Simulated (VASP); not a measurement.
```yaml
crystal:
  lattice:
    - [-1.67932, 1.63121, 1.60362]
    - [1.67932, -1.63121, 1.60362]
    - [1.67932, 1.63121, -1.60362]
  atoms:
    - { symbol: Ta, position: [0.00000, 0.00000, 0.00000] }
```

The base run (VASP): PBE GGA, plane waves, VASP's PBE PAW potentials (set 64). Run with 400 eV cut-off, 14×14×14 Γ-centred mesh, first-order Methfessel-Paxton smearing of 0.10 eV, potentials Ta_pv.

One setting is varied; ΔE counts from the base run. The base run took about 20 core-seconds. Times come from single runs on busy shared machines, so they are rough: good to a factor of about 2.

Pressures at a finite cut-off, here 400 eV, hold a Pulay part, which wasn't tested here.

| setting | cost over the base run | electronic steps | ΔE (meV/atom) | pressure (GPa) |
|---|---|---|---|---|
| SYMPREC = 1E-3 | within a factor of 2 | 11 | 0.0 | 8.81 |
| ISYM = 1 | within a factor of 2 | 11 | 0.0 | 8.81 |
| base run | reference | 11 | 0.0 | 8.81 |
| ISYM = 0 | about 3 times | 11 | 0.0 | 8.81 |
| ISYM = -1 | about 6 times | 11 | 0.0 | 8.81 |

Left out are runs that failed, have no time on record or changed the cell.

The compound is Ta in the bcc structure. The cell was not relaxed at this level, it is distorted from the ideal structure.
